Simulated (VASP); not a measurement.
## ScAl3 under strain

Aim: follow the pressure of ScAl3 through compression, expansion and shear. All runs use r2SCAN. Left out of this account: 1 further run (fields: a reference on another mesh). The start is a computed cell from the Materials Project.

Calculated with VASP 6.6.1; r2SCAN; plane waves and PAW (Sc_sv, Al).

### Step 1. Set-up

The structure is cubic, space group Pm-3m (No. 221). The conventional cell has a = 4.088 Å, b = 4.088 Å, c = 4.088 Å, α = 90.00°, β = 90.00°, γ = 90.00°. Nearest to Sc lie 12 Al at 2.89 Å. Nearest to Al lie 8 Al at 2.89 Å and 4 Sc at 2.89 Å. Farther neighbours are not listed.

Coordinates:

```cif
data_structure
_symmetry_space_group_name_H-M 'P 1'
_symmetry_Int_Tables_number 1
_cell_length_a 4.0878
_cell_length_b 4.0878
_cell_length_c 4.0878
_cell_angle_alpha 90.000
_cell_angle_beta 90.000
_cell_angle_gamma 90.000
_cell_volume 68.31
loop_
_atom_site_label
_atom_site_type_symbol
_atom_site_fract_x
_atom_site_fract_y
_atom_site_fract_z
_atom_site_occupancy
Sc1 Sc 0.00000 0.00000 0.00000 1
Al2 Al 0.50000 0.00000 0.50000 1
Al3 Al 0.00000 0.50000 0.50000 1
Al4 Al 0.50000 0.50000 0.00000 1
```

### Step 2. Bands, cell as listed

Levels along the symmetry lines show where the bands peak and cross; KPOINTS_OPT computes them in the converged potential. r2SCAN adds the kinetic-energy density, costs more than a GGA and is run with LASPH.

Input file INCAR:

```
SYSTEM = ScAl3
PREC = Accurate
ENCUT = 400
EDIFF = 1E-06
NELM = 100
ISMEAR = -1
SIGMA = 0.05
LREAL = .FALSE.
ALGO = Normal
METAGGA = R2SCAN
LASPH = .TRUE.
NBANDS = 24
LORBIT = 11
LWAVE = .FALSE.
LCHARG = .FALSE.
KPAR = 4
```

Input file POSCAR:

```
ScAl3
1.0
    4.0878065700      0.0000000000      0.0000000000
    0.0000000000      4.0878065700      0.0000000000
    0.0000000000      0.0000000000      4.0878065700
Sc Al
1 3
Direct
    0.0000000000      0.0000000000      0.0000000000
    0.5000000000      0.0000000000      0.5000000000
    0.0000000000      0.5000000000      0.5000000000
    0.5000000000      0.5000000000      0.0000000000
```

Input file KPOINTS:

```
Automatic mesh
0
Gamma
7 7 7
0 0 0
```

Input file KPOINTS_OPT:

```
Line mode
16
Line-mode
Reciprocal
  0.00000000   0.00000000   0.00000000 GAMMA
  0.00000000   0.50000000   0.00000000 X

  0.00000000   0.50000000   0.00000000 X
  0.50000000   0.50000000   0.00000000 M

  0.50000000   0.50000000   0.00000000 M
  0.00000000   0.00000000   0.00000000 GAMMA

  0.00000000   0.00000000   0.00000000 GAMMA
  0.50000000   0.50000000   0.50000000 R

  0.50000000   0.50000000   0.50000000 R
  0.00000000   0.50000000   0.00000000 X

  0.50000000   0.50000000   0.00000000 M
  0.50000000   0.50000000   0.50000000 R
```

PAW data sets: Sc_sv and Al (PBE family, release 64).

Command:

```bash
> mpirun -np 4 vasp_std
```

Output:

```text
[banner, memory and clock lines left out]
running    4 mpi-ranks, on    1 nodes
 distrk:  each k-point on    1 cores,    4 groups
 distr:  one band on    1 cores,    1 groups

 POSCAR found type information on POSCAR ScAl
 POSCAR found :  2 types and       4 ions
|                                                                             |
|               ----> ADVICE to this user running VASP <----                  |
|                                                                             |
|     You enforced a specific xc type in the INCAR file but a different       |
|     [... a line on the potential file left out ...]
|     I HOPE YOU KNOW WHAT YOU ARE DOING!                                     |
|                                                                             |

 LDA part: xc-table for (None), standard interpolation
 POSCAR, INCAR and KPOINTS ok, starting setup
 FFT: planning ... GRIDC
 FFT: planning ... GRID_SOFT
 FFT: planning ... GRID
 WAVECAR not read
 entering main loop
       N       E                     dE             d eps       ncg     rms          rms(c)
DAV:   1     0.872165662871E+02    0.87217E+02   -0.69647E+03   968   0.634E+02
DAV:   2    -0.334389891986E+02   -0.12066E+03   -0.11609E+03   976   0.219E+02
DAV:   3    -0.371346740171E+02   -0.36957E+01   -0.36145E+01  1344   0.404E+01
DAV:   4    -0.372292645251E+02   -0.94591E-01   -0.94504E-01  1272   0.600E+00
DAV:   5    -0.372342754069E+02   -0.50109E-02   -0.50107E-02  1408   0.134E+00    0.120E+01
DAV:   6    -0.335093030721E+02    0.37250E+01   -0.30314E+00  1288   0.202E+01    0.452E+00
DAV:   7    -0.335126240347E+02   -0.33210E-02   -0.10845E-01  1432   0.216E+00    0.204E+00
DAV:   8    -0.335150223145E+02   -0.23983E-02   -0.20444E-02  1408   0.116E+00    0.406E-01
DAV:   9    -0.335149403006E+02    0.82014E-04   -0.51394E-03  1408   0.620E-01    0.168E-01
DAV:  10    -0.335149351068E+02    0.51938E-05   -0.62564E-04  1432   0.217E-01    0.125E-01
DAV:  11    -0.335149380793E+02   -0.29725E-05   -0.55326E-05  1192   0.412E-02    0.374E-02
DAV:  12    -0.335149427521E+02   -0.46728E-05   -0.15441E-05  1104   0.190E-02    0.185E-02
DAV:  13    -0.335149414390E+02    0.13131E-05   -0.23418E-06  1200   0.745E-03    0.847E-03
DAV:  14    -0.335149408185E+02    0.62051E-06   -0.20665E-06  1048   0.560E-03
   1 F= -.33514941E+02 E0= -.33509039E+02  d E =-.118039E-01
 Start KPOINTS_OPT (optional k-point list driver)
k-point batch [1-20\96]
       N       E                     dE             ncg
DAV:   1    -0.100172514399E+04   -0.59420E+04      960
DAV:   2    -0.336671218177E+04   -0.23650E+04      968
DAV:   3    -0.344092819421E+04   -0.74216E+02     1280
DAV:   4    -0.344298817488E+04   -0.20600E+01     1160
DAV:   5    -0.344310422083E+04   -0.11605E+00     1456
DAV:   6    -0.344310586598E+04   -0.16451E-02     1184
DAV:   7    -0.344310591686E+04   -0.50878E-04     1480
DAV:   8    -0.344310591728E+04   -0.41872E-06      800
[...]
k-point batch [81-96\96]
       N       E                     dE             ncg
DAV:   1     0.715565537743E+03   -0.11024E+05      768
DAV:   2    -0.109751031046E+04   -0.18131E+04      792
DAV:   3    -0.114605050324E+04   -0.48540E+02     1016
DAV:   4    -0.114736820453E+04   -0.13177E+01      968
DAV:   5    -0.114746333574E+04   -0.95131E-01     1200
DAV:   6    -0.114746421568E+04   -0.87995E-03      992
DAV:   7    -0.114746425208E+04   -0.36400E-04     1192
DAV:   8    -0.114746425242E+04   -0.33304E-06      696
```

Elapsed: 29 s, on 4 MPI ranks of Intel Xeon 6975P-C (Granite Rapids), shared host; peak memory 0.66 GiB; 1.9 min of CPU time.

The logs omit lines about the potential files and the build; timing stands in the text.

OUTCAR, selected parts (step 2):

```text
ion  position               nearest neighbor table
   1  0.000  0.000  0.000-   2 2.89   3 2.89   4 2.89   2 2.89   3 2.89   3 2.89   4 2.89   3 2.89
                             2 2.89   4 2.89   2 2.89   4 2.89
   2  0.500  0.000  0.500-   1 2.89   3 2.89   4 2.89   1 2.89   4 2.89   3 2.89   4 2.89   4 2.89
                             1 2.89   3 2.89   1 2.89   3 2.89
   3  0.000  0.500  0.500-   1 2.89   2 2.89   4 2.89   1 2.89   4 2.89   1 2.89   2 2.89   1 2.89
                             2 2.89   4 2.89   4 2.89   2 2.89
   4  0.500  0.500  0.000-   1 2.89   2 2.89   3 2.89   2 2.89   3 2.89   1 2.89   2 2.89   2 2.89
                             1 2.89   3 2.89   3 2.89   1 2.89

  LATTYP: Found a simple cubic cell.
 ALAT       =     4.0878065700

 Subroutine GETGRP returns: Found 48 space group operations
 (whereof 48 operations were pure point group operations)

The static configuration has the point symmetry O_h .

 Found     20 irreducible k-points:

   k-points           NKPTS =     20   k-points in BZ     NKDIM =     20   number of bands    NBANDS=     24

   dimension x,y,z NGX =    28 NGY =   28 NGZ =   28
   dimension x,y,z NGXF=    56 NGYF=   56 NGZF=   56

   ENCUT  =  400.0 eV  29.40 Ry    5.42 a.u.   6.67  6.67  6.67*2*pi/ulx,y,z

   NELECT =      20.0000    total number of electrons

 k-points in reciprocal lattice and weights: Automatic mesh
   0.00000000  0.00000000  0.00000000       0.003
   0.14285714  0.00000000  0.00000000       0.017
   0.28571429  0.00000000  0.00000000       0.017
   0.42857143  0.00000000  0.00000000       0.017
   0.14285714  0.14285714  0.00000000       0.035
   0.28571429  0.14285714  0.00000000       0.070
   0.42857143  0.14285714  0.00000000       0.070
   0.28571429  0.28571429  0.00000000       0.035
   0.42857143  0.28571429  0.00000000       0.070
[...]
0.42857143  0.42857143  0.28571429       0.070
   0.42857143  0.42857143  0.42857143       0.023

 average (electrostatic) potential at core
       1 -47.4244       2 -75.9917       3 -75.9917       4 -75.9917

 E-fermi :   7.2071

 k-point     1 :       0.0000    0.0000    0.0000
  band No.  band energies     occupation
    ...
      6       4.5890      2.00000
      7       4.5890      2.00000
      8       5.3007      2.00000
      9       5.3007      2.00000
     10       5.3007      2.00000
     11       8.6328      0.00000
     12       8.7141      0.00000
     13       8.7141      0.00000
     14       8.7141      0.00000
     15      12.5863      0.00000
    ...

 k-point     2 :       0.1429    0.0000    0.0000
  band No.  band energies     occupation
    ...
      6       3.1832      2.00000
      7       4.7390      2.00000
      8       5.3324      2.00000
      9       5.3324      2.00000
     10       6.2344      2.00000
     11       8.5884      0.00000
     12       8.5884      0.00000
     13       8.7777      0.00000
     14       9.3835      0.00000
     15      11.2258      0.00000
    ...

 k-point     3 :       0.2857    0.0000    0.0000
  band No.  band energies     occupation
    ...
      6       1.4275      2.00000
      7       5.1509      2.00000
      8       5.4000      2.00000
      9       5.4000      2.00000
     10       7.2339      0.73835
     11       8.3865      0.00000
     12       8.3865      0.00000
     13       8.9303      0.00000
     14       9.7255      0.00000
     15      10.3816      0.00000
    ...

  Total       -0.0873278     -0.0873278     -0.0873278      0.0000000      0.0000000      0.0000000
  in kB       -2.0482942     -2.0482942     -2.0482942      0.0000000      0.0000000      0.0000000
  external PRESSURE =      -2.0482942 kB  Pullay stress =       0.0000000 kB

  energy-cutoff  :      400.00
  volume of cell :       68.31
      direct lattice vectors                 reciprocal lattice vectors
     4.087806570  0.000000000  0.000000000     0.244629970  0.000000000  0.000000000
     0.000000000  4.087806570  0.000000000     0.000000000  0.244629970  0.000000000
     0.000000000  0.000000000  4.087806570     0.000000000  0.000000000  0.244629970

 POSITION                                       TOTAL-FORCE (eV/Angst)
 -----------------------------------------------------------------------------------
      0.00000      0.00000      0.00000         0.000000      0.000000      0.000000
      2.04390      0.00000      2.04390         0.000000      0.000000      0.000000
      0.00000      2.04390      2.04390         0.000000      0.000000      0.000000
      2.04390      2.04390      0.00000         0.000000      0.000000      0.000000
 -----------------------------------------------------------------------------------
    total drift:                               -0.000000     -0.000000     -0.000000

  FREE ENERGIE OF THE ION-ELECTRON SYSTEM (eV)
  ---------------------------------------------------
  free  energy   TOTEN  =       -33.5149408185 eV

  energy  without entropy=      -33.5031369308  energy(sigma->0) =      -33.50903887

 total charge
# of ion       s       p       d       tot
------------------------------------------
    1        2.177   6.145   1.263   9.585
    2        0.414   0.398   0.000   0.811
    3        0.414   0.398   0.000   0.811
    4        0.414   0.398   0.000   0.811
--------------------------------------------------
tot          3.417   7.339   1.263  12.019

[... 3 further parts left out ...]
```

The k-mesh is coarse for a metal. The PAW data sets were made with PBE, which is usual practice but a small mismatch for other functionals.

This step gave:

| Quantity | Value |
| --- | --- |
| SCF cycles | 14 |
| electrons | 20 |
| bands | 24 |
| irreducible k-points | 20 |
| symmetry operations | 48 |
| free energy (TOTEN) | -33.51 eV |
| energy at zero smearing | -33.51 eV |
| Fermi energy | 7.207 eV |
| pressure | -0.2048 GPa |
| metallic | yes |

The electronic bands at the labelled points (eV, zero at the Fermi level; # counts the bands kept):

```
          point     #3     #4     #5     #6     #7    #8    #9   #10
              Γ  -2.62  -1.91  -1.91  -1.91   1.43  1.51  1.51  1.51
0.53 of the way  -2.12  -1.82  -1.82  -0.11   1.20  1.20  1.70  2.70
              X  -1.75  -1.75  -1.49   1.08   1.08  1.29  1.45  1.88
0.53 of the way  -4.12  -2.90  -1.24  -0.04   1.28  1.54  2.67  2.76
              M  -5.88  -4.59  -0.47  -0.47   1.31  1.62  2.41  2.88
0.53 of the way  -4.61  -1.62  -1.49   0.28   0.41  1.12  2.68  3.18
              Γ  -2.62  -1.91  -1.91  -1.91   1.43  1.51  1.51  1.51
0.53 of the way  -4.65  -3.99  -1.45  -1.45   0.75  2.40  2.40  2.44
              R  -4.90  -4.71  -3.17  -3.17  -3.17  1.16  2.99  2.99
0.47 of the way  -3.97  -3.14  -2.69  -2.08  -0.17  2.53  2.84  3.01
              X  -1.75  -1.75  -1.49   1.08   1.08  1.29  1.45  1.88
      jump to M  -5.88  -4.59  -0.47  -0.47   1.31  1.62  2.41  2.88
0.47 of the way  -5.57  -4.08  -1.86  -1.74  -1.74  2.30  2.92  3.76
              R  -4.90  -4.71  -3.17  -3.17  -3.17  1.16  2.99  2.99
```

Of the projections kept (Sc, Al), the largest for each band there; the rest of the weight can lie on other orbitals:

```csv
point,#3,#4,#5,#6,#7,#8,#9,#10
Γ,Sc 0.56,Al 0.82,Al 0.82,Al 0.82,Sc 0.93,Sc 1.00,Sc 1.00,Sc 1.00
X,Sc 0.57,Sc 0.57,Sc 0.80,Al 0.68,Al 0.68,Al 1.00,Al 0.60,Sc 1.00
M,Al 0.83,Sc 0.53,Sc 0.76,Sc 0.76,Al 1.00,Sc 0.74,Sc 1.00,Sc 0.98
Γ,Sc 0.56,Al 0.82,Al 0.82,Al 0.82,Sc 0.93,Sc 1.00,Sc 1.00,Sc 1.00
R,Al 0.72,Al 1.00,Al 0.67,Al 0.67,Al 0.67,Sc 1.00,Sc 1.00,Sc 1.00
X,Sc 0.57,Sc 0.57,Sc 0.80,Al 0.68,Al 0.68,Al 1.00,Al 0.60,Sc 1.00
```

There is no gap at this level.

[end of part 1 of 4]

[Lines on the potential files, build, host, timing and source positions are cut from VASP's logs without a mark.]

[Logs are printed without paths, hosts, clocks, repeated set-up lines and the standing remarks that a program may print on its own settings, such as how far it seeks lower states.]

[Hosts, paths, dates, database ids (printed as entryN), source tags and the programs' standing remarks are cut or masked in the printed files.]

[A measured line is paired with the nearest computed mode of its activity, which favours agreement.]

[In band tables of VASP the shares of atoms and orbitals are scaled to a sum of 1 inside the atoms' spheres.]
